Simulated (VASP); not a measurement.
Data:

```
NiSi2
1.0
    3.85577     0.00000     0.00000
    0.00000     5.45288     0.00000
    0.00000     0.00000    26.68620
Si Ni
12 6
Direct
  0.50000   0.25000   0.31939
  0.00000   0.25000   0.39164
  0.00000   0.75000   0.39164
  0.50000   0.75000   0.31939
  0.50000   0.25000   0.46388
  0.00000   0.25000   0.53612
  0.00000   0.75000   0.53612
  0.50000   0.75000   0.46388
  0.50000   0.25000   0.60836
  0.00000   0.25000   0.68061
  0.00000   0.75000   0.68061
  0.50000   0.75000   0.60836
  0.00000   0.00000   0.31939
  0.50000   0.50000   0.39164
  0.00000   0.00000   0.46388
  0.50000   0.50000   0.53612
  0.00000   0.00000   0.60836
  0.50000   0.50000   0.68061
```

Method: PBE GGA, VASP's PBE PAW potentials (set 64) (plane waves; VASP 6.6.1). Numerical set-up: PREC = Normal, LREAL = Auto, EDIFF = 1E-5, 400 eV cut-off, 7×5×1 Γ-centred mesh, first-order Methfessel-Paxton smearing of 0.10 eV, potentials Si Ni.

Q: The ions are relaxed. Predict the relaxed structure.

A: 
```
NiSi2
1.0
    3.85577     0.00000     0.00000
    0.00000     5.45288     0.00000
    0.00000     0.00000    26.68620
Si Ni
12 6
Direct
  0.50000   0.26607   0.31943
  0.00000   0.24846   0.38893
  0.00000   0.75154   0.38893
  0.50000   0.73393   0.31943
  0.50000   0.24879   0.46548
  0.00000   0.25121   0.53452
  0.00000   0.74879   0.53452
  0.50000   0.75121   0.46548
  0.50000   0.25154   0.61107
  0.00000   0.23393   0.68057
  0.00000   0.76607   0.68057
  0.50000   0.74846   0.61107
  0.00000   0.00000   0.31998
  0.50000   0.50000   0.39640
  0.00000   0.00000   0.46175
  0.50000   0.50000   0.53825
  0.00000   0.00000   0.60360
  0.50000   0.50000   0.68002
```

Q: How much energy does the relaxation gain?

A: The energy (σ→0) changes by -18.3 meV/atom, in 11 ionic steps.

The cell is a thin slab with vacuum, built from NiSi2 (fluorite): (110) face. The run is not spin-polarised, so no magnetic state was tried.
